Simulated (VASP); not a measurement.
# Be3V (Pm-3m) in VASP: further runs, part 2 of 2

VASP 6.6.1. The steps go on from the part before.

## (3) Relaxation of the atoms, PBE+D2+U, collinear spin, antiferromagnetic start

run.py

```python
from ase import Atoms
from ase.calculators.vasp import Vasp
from ase.optimize import LBFGS

atoms = Atoms(
    ['Be', 'Be', 'Be', 'Be', 'Be', 'Be', 'V', 'V'],
    cell=[[3.33339288, 0.0, 0.0], [0.0, 3.33339288, 0.0], [0.0, 0.0, 6.66678576]],
    scaled_positions=[[0.0, 0.5, 0.25], [0.0, 0.5, 0.75], [0.5, 0.0, 0.25], [0.5, 0.0, 0.75], [0.5, 0.5, 0.0], [0.5, 0.5, 0.5], [0.0, 0.0, 0.0], [0.0, 0.0, 0.5]],
    pbc=True,
)
atoms.set_initial_magnetic_moments([0.0, 0.0, 0.0, 0.0, 0.0, 0.0, 2.0, -2.0])
calc = Vasp(
    directory='calc',
    xc='pbe',
    pp='PBE',
    setups='materialsproject',
    prec='Accurate',
    encut=520,
    ediff=1e-06,
    ismear=0,
    sigma=0.05,
    lreal=False,
    lasph=True,
    nelm=150,
    algo='Normal',
    isif=2,
    lwave=False,
    lcharg=False,
    ispin=2,
    lorbit=11,
    lmaxmix=4,
    ldautype=2,
    ldauprint=1,
    ivdw=1,
    ldau_luj={'V': {'L': 2, 'U': 6, 'J': 0}},
    kpts=[8, 8, 4],
    gamma=True,
)
atoms.calc = calc
opt = LBFGS(atoms, trajectory='relax.traj')
converged = opt.run(fmax=0.01, steps=40)
print('converged:', converged)

print('energy (eV):', atoms.get_potential_energy())
print('free energy (eV):', atoms.get_potential_energy(force_consistent=True))
print('forces (eV/A):')
print(atoms.get_forces())
print('stress (eV/A^3, Voigt):', atoms.get_stress())
print('Fermi level (eV):', calc.get_fermi_level())
print('moment (muB):', atoms.get_magnetic_moment())
print('site moments (muB):', atoms.get_magnetic_moments())
print('cell (A, degrees):', atoms.cell.cellpar())
print('volume (A^3):', atoms.get_volume())
print('scaled positions:')
print(atoms.get_scaled_positions())
```

Potentials or basis: VASP PAW PBE potentials, release 64 (Be_sv, V_sv).

On the command line:

```sh
python run.py
```

The log of the run:

```text
Step     Time          Energy          fmax
LBFGS:    0      -31.416825        0.000000
converged: True
energy (eV): -31.415892680000002
free energy (eV): -31.41682514
forces (eV/A):
[[-0. -0. -0.]
 [-0. -0. -0.]
 [ 0. -0. -0.]
 [-0. -0.  0.]
 [ 0.  0. -0.]
 [ 0.  0. -0.]
 [-0.  0.  0.]
 [-0.  0.  0.]]
stress (eV/A^3, Voigt): [-0.08410441 -0.08410441 -0.08601838 -0.         -0.         -0.        ]
Fermi level (eV): 6.6984249
moment (muB): 0.0
site moments (muB): [ 0.     0.     0.     0.    -0.091  0.091  1.906 -1.906]
cell (A, degrees): [ 3.33339288  3.33339288  6.66678576 90.         90.         90.        ]
volume (A^3): 74.07804392276837
scaled positions:
[[0.   0.5  0.25]
 [0.   0.5  0.75]
 [0.5  0.   0.25]
 [0.5  0.   0.75]
 [0.5  0.5  0.  ]
 [0.5  0.5  0.5 ]
 [0.   0.   0.  ]
 [0.   0.   0.5 ]]
```

OUTCAR:

```text
ENCUT = 520.000000
   EDIFF = 1.00e-06
   GGA = PE
   PREC = Accurate
   ISIF = 2
   ISMEAR = 0
   ISPIN = 2
   LORBIT = 11
[... 1993 lines left out ...]
    8        2.293   6.301   3.064  11.658
--------------------------------------------------
tot         18.746  16.333   6.129  41.207

 magnetization (x)

# of ion       s       p       d       tot
------------------------------------------
    1        0.000   0.000   0.000   0.000
    2        0.000   0.000   0.000   0.000
    3        0.000   0.000   0.000   0.000
    4        0.000   0.000   0.000   0.000
    5       -0.016  -0.075   0.000  -0.091
    6        0.016   0.075   0.000   0.091
    7        0.022   0.032   1.852   1.906
    8       -0.022  -0.032  -1.852  -1.906
--------------------------------------------------
tot          0.000  -0.000   0.000   0.000
```

INCAR:

```text
ENCUT = 520.000000
SIGMA = 0.050000
EDIFF = 1.00e-06
ALGO = Normal
GGA = PE
PREC = Accurate
ISIF = 2
ISMEAR = 0
ISPIN = 2
LDAUPRINT = 1
LDAUTYPE = 2
LMAXMIX = 4
LORBIT = 11
NELM = 150
IVDW = 1
LASPH = .TRUE.
LCHARG = .FALSE.
LWAVE = .FALSE.
LREAL = .FALSE.
LDAU = .TRUE.
LDAUL = -1 2
LDAUU = 0.000 6.000
LDAUJ = 0.000 0.000
MAGMOM = 6*0.0000 1*2.0000 1*-2.0000
```

Run time: 3.6 min. Hardware: 1 thread of Intel Xeon Platinum 8488C (Sapphire Rapids), shared host; peak memory 0.3 GiB.

What came out:

```
Free energy                                           : -31.4168 eV
Pressure after relaxing                               : 13.6 GPa
Band gap on the k mesh                                : none (metal or under the smearing width)
Net moment                                            : 0.00 μB per cell
Site moments                                          : Be +0.00, -0.09, +0.09; V +1.91, -1.91 μB
Valence electrons inside the program's atomic spheres : Be 2.98, 2.99; V 11.66
Dispersion energy per atom                            : -0.192 eV
```

Final structure:
```
Be V
1.0
     3.33339    0.00000    0.00000
     0.00000    3.33339    0.00000
     0.00000    0.00000    6.66679
Be V
6 2
Direct
  0.00000 0.50000 0.25000
  0.00000 0.50000 0.75000
  0.50000 0.00000 0.25000
  0.50000 0.00000 0.75000
  0.50000 0.50000 0.00000
  0.50000 0.50000 0.50000
  0.00000 0.00000 0.00000
  0.00000 0.00000 0.50000
```

Eigenvalues of the final occupation matrices:
| site | spin | trace | eigenvalues |
| --- | --- | --- | --- |
| site 7 d | 1 | 2.48 | 0.20 0.26 0.66 0.66 0.70 |
| site 7 d | 2 | 0.62 | 0.10 0.10 0.13 0.14 0.14 |
| site 8 d | 1 | 0.62 | 0.10 0.10 0.13 0.14 0.14 |
| site 8 d | 2 | 2.48 | 0.20 0.26 0.66 0.66 0.70 |

Caveat: the relaxation stopped at its first step, so nothing moved; atom-pairwise D2, TS and ULG terms overbind metals; pairwise dispersion overbinds metals, which lowers pressure and volume; the U is typed as a test and isn't derived for this compound.

## (4) Equation of state, revPBE+D3(BJ)+U, collinear spin, antiferromagnetic start

run.py

```python
from ase.calculators.vasp import Vasp
from ase.eos import EquationOfState
from ase.io import Trajectory
from ase.io import read
from ase.units import GPa

atoms = read('POSCAR')
atoms.set_initial_magnetic_moments([0.0, 0.0, 0.0, 0.0, 0.0, 0.0, 2.0, -2.0])
calc = Vasp(
    directory='calc',
    xc='revpbe',
    pp='PBE',
    setups='recommended',
    prec='Accurate',
    encut=520,
    ediff=1e-06,
    ismear=1,
    sigma=0.1,
    lreal=False,
    lasph=True,
    nelm=100,
    algo='Fast',
    isif=2,
    lwave=False,
    lcharg=False,
    ispin=2,
    lorbit=11,
    lmaxmix=4,
    ldautype=2,
    ldauprint=1,
    ivdw=12,
    ldau_luj={'V': {'L': 2, 'U': 1, 'J': 0}},
    kpts=[7, 7, 7],
    gamma=True,
)
atoms.calc = calc
cell = atoms.cell.copy()
volumes, energies = [], []
traj = Trajectory('eos.traj', 'w')
for x in [0.94, 0.96, 0.98, 1.0, 1.02, 1.04, 1.06]:
    atoms.set_cell(cell * x ** (1 / 3), scale_atoms=True)
    volumes.append(atoms.get_volume())
    energies.append(atoms.get_potential_energy())
    traj.write(atoms)
    print(f'{x:5.2f} {volumes[-1]:12.5f} {energies[-1]:14.6f}')

v0, e0, B = EquationOfState(volumes, energies, eos='birchmurnaghan').fit()
print(f'V0 = {v0:.4f} A^3, E0 = {e0:.6f} eV, B = {B / GPa:.2f} GPa')
```

POSCAR

```
Be3V
1.0
    0.0000000000      3.3333928800      3.3333928800
    3.3333928800      0.0000000000      3.3333928800
    3.3333928800      3.3333928800      0.0000000000
Be V
6 2
Direct
    0.5000000000      0.0000000000      0.0000000000
    0.0000000000      0.5000000000      0.5000000000
    0.0000000000      0.5000000000      0.0000000000
    0.5000000000      0.0000000000      0.5000000000
    0.0000000000      0.0000000000      0.5000000000
    0.5000000000      0.5000000000      0.0000000000
    0.0000000000      0.0000000000      0.0000000000
    0.5000000000      0.5000000000      0.5000000000
```

Potentials or basis: VASP PAW PBE potentials, release 64 (Be, V_sv).

On the command line:

```sh
python run.py
```

Wall time 9.6 min (1 thread of Intel Xeon Platinum 8488C (Sapphire Rapids), shared host); peak memory 0.28 GiB.

Results (log left out):

| Item | Value |
| --- | --- |
| Equilibrium volume | 8.79 Å³/atom |
| Bulk modulus | 165 GPa |
| Pressure derivative of the bulk modulus | 3.7 |

Energy against volume, from the lowest point:
| volume (Å³/atom) | energy (meV/atom) |
| --- | --- |
| 8.704 | 0.00 |
| 8.889 | 0.16 |
| 9.075 | 4.14 |
| 9.260 | 11.57 |
| 9.445 | 22.14 |
| 9.630 | 35.55 |
| 9.815 | 51.54 |

Caveat: the PAW data sets were made with another functional, which shifts forces and pressure a little; the U is typed as a test and isn't derived for this compound.

## (5) The runs side by side

| task | level | potentials or basis | spin | U | cell | k mesh | smearing | further INCAR settings | supercell matrix | optimiser | gap on the mesh (eV) | pressure (GPa) | moment (μB) |
| --- | --- | --- | --- | --- | --- | --- | --- | --- | --- | --- | --- | --- | --- |
| atomic charges | PBE+D3(BJ)+U | VASP PAW PBE potentials, release 64 (Be, V_sv) | collinear, ferromagnetic start | V d U = 6.2 eV | as given | 8 × 8 × 8 | fermi-dirac 0.02 eV | ALGO = Normal; EDIFF = 1e-06 | - | - | none | 9.6 | 1.33 |
| relaxation of the atoms | PBE+D2+U | VASP PAW PBE potentials, release 64 (Be_sv, V_sv) | collinear, antiferromagnetic start | V d U = 6 eV | atoms relaxed | 8 × 8 × 4 | gaussian 0.05 eV | ALGO = Normal; EDIFF = 1.00e-06 | [1, 0, 0, 0, 1, 0, 0, 0, 2] | LBFGS | none | 13.6 | 0.00 |
| equation of state | revPBE+D3(BJ)+U | VASP PAW PBE potentials, release 64 (Be, V_sv) | collinear, antiferromagnetic start | V d U = 1 eV | as given | 7 × 7 × 7 | methfessel-paxton 0.1 eV | ALGO = Fast; EDIFF = 1.00e-06 | [0, 1, 1, 1, 0, 1, 1, 1, 0] | - | - | - | - |

Alike in all rows: cutoff (eV) 520.

Caveats: the U is typed as a test and isn't derived for this compound; pairwise dispersion overbinds metals, which lowers pressure and volume (some runs); the relaxation stopped at its first step, so nothing moved (some runs); atom-pairwise D2, TS and ULG terms overbind metals (some runs); the PAW data sets were made with another functional, which shifts forces and pressure a little (some runs).

Absolute energies hang on the potentials; compare differences alone.
